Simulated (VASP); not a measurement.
Set up this calculation in VASP 6.6.1, as the native input.

| Quantity | Value |
| --- | --- |
| Task | single point |
| Functional | PBE |
| Potentials or basis | VASP PAW PBE potentials, release 64 (Br, Be) |
| Cutoff | 520 eV |
| k mesh | 3 × 3 × 1 |
| Occupations | methfessel-paxton, width 0.15 eV |
| Spin | no spin polarisation |
| Dipole correction | no |
| Further INCAR settings | ALGO = Normal; EDIFF = 1e-07; NBANDS = 25 |

The structure of BeBr2 lies in POSCAR:

```
BeBr2
1.0
   -5.8695510000      0.0000000000      0.0000000000
   -2.7882030000      5.7070990000      0.0000000000
    0.0000000000      0.0000000000    -16.3783710000
Br Be
4 2
Direct
    0.7898130737      0.0768383377      0.9147781547
    0.3572370994      0.7119566351      0.9835244909
    0.0433832102      0.5083510905      0.8335444349
    0.3056848484      0.8491473514      0.7614917259
    0.1284103174      0.8217640871      0.8976926338
    0.2268006839      0.5925364182      0.7593756424
```

The cell was built by a generator and needn't be a form met in nature.

These files were run (other wordings do the same):

INCAR

```
SYSTEM = BeBr2
  PREC = Accurate
  ENCUT = 520
  EDIFF = 1E-7
  ISMEAR = 1
  SIGMA = 0.15
  LREAL = .FALSE.
  LASPH = .TRUE.
  NELM = 100
  ALGO = Normal
  ISIF = 2
  LWAVE = .FALSE.
  LCHARG = .FALSE.
  GGA = PE
  NBANDS = 25
```

KPOINTS

```
regular mesh
0
G
  3 3 1
  0 0 0
```

Potentials or basis: VASP PAW PBE potentials, release 64 (Br, Be).

Run with:

```sh
$ cat potpaw_PBE.64/Br/POTCAR potpaw_PBE.64/Be/POTCAR > POTCAR
$ mpirun -np 1 vasp_std > vasp.out
```

Results of the run:

```json
{
  "Largest force": "2.996 eV/Å",
  "Band gap on the k mesh": "1.99 eV, indirect (least direct gap 2.00 eV)"
}
```

It took 2.6 min on 1 thread of Intel(R) Xeon(R) Platinum 8488C (Sapphire Rapids), on a shared host, peak memory 0.57 GiB.
